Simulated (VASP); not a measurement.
Here is the system:

```
CELL_PARAMETERS angstrom
      1.50500    -2.60674     0.00000
      1.50500     2.60674     0.00000
      0.00000     0.00000     3.26000
ATOMIC_POSITIONS crystal
  Al 0.00000 0.00000 0.00000
  B  0.33333 0.66667 0.50000
  B  0.66667 0.33333 0.50000
```

The numbers are results of PBE GGA, VASP's PBE PAW potentials (set 64) (plane waves; VASP), not measurements. Run with 520 eV cut-off, 9×9×7 Γ-centred mesh, first-order Methfessel-Paxton smearing of 0.10 eV, potentials Al B.

**Question.** Give the stress tensor in GPa (positive for a compressed cell).

**Answer.** 
```
0.31  0.00  0.00
0.00  0.31  0.00
0.00  0.00  1.54
```
The pressure is its mean diagonal, 0.72 GPa.

The compound is AlB2 in the AlB2 type structure. The cell was not relaxed at this level. The electron count is odd and the run is not spin-polarised, which forces a metal.
